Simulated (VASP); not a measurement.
Data:

```cif
data_SrTe
_chemical_formula_sum 'Sr1 Te1'
_space_group_name_H-M_alt 'P 1'
_space_group_IT_number 1
_cell_length_a 4.75429
_cell_length_b 4.75429
_cell_length_c 4.75429
_cell_angle_alpha 60.000
_cell_angle_beta 60.000
_cell_angle_gamma 60.000
loop_
_space_group_symop_operation_xyz
  'x, y, z'
loop_
_atom_site_label
_atom_site_type_symbol
_atom_site_fract_x
_atom_site_fract_y
_atom_site_fract_z
_atom_site_occupancy
Sr1 Sr 0.00000 0.00000 0.00000 1
Te1 Te 0.50000 0.50000 0.50000 1
```

Method: PBE GGA, VASP's PBE PAW potentials (set 64) (plane waves; VASP). Numerical set-up: 480 eV cut-off, 6×6×6 Γ-centred mesh, Gaussian smearing of 0.050 eV, potentials Sr_sv Te.

Each relaxation starts from this cell; other phases were not tried.

Q: The cell is relaxed at 10 GPa. What happens?

A: The volume per atom goes from 37.99 to 31.05 Å³ (-18.3 %), and the conventional cubic cell (the cell given above is the primitive one) becomes a = b = c = 6.2865 Å, α = β = γ = 90.00°, space group Fm-3m. The gap on the mesh goes from 1.77 to 1.14 eV.

Q: The cell is relaxed at 20 GPa. What happens?

A: The volume per atom goes from 37.99 to 27.67 Å³ (-27.2 %), and the conventional cubic cell becomes a = 6.049 Å, b = 6.049 Å, c = 6.049 Å, α = 90.00°, β = 90.00°, γ = 90.00°, space group Fm-3m. The gap on the mesh goes from 1.77 to 0.65 eV.

Failed runs are left out, and for metals the shear rows, which the mesh's noise covers.

The compound is SrTe in the rock salt structure.
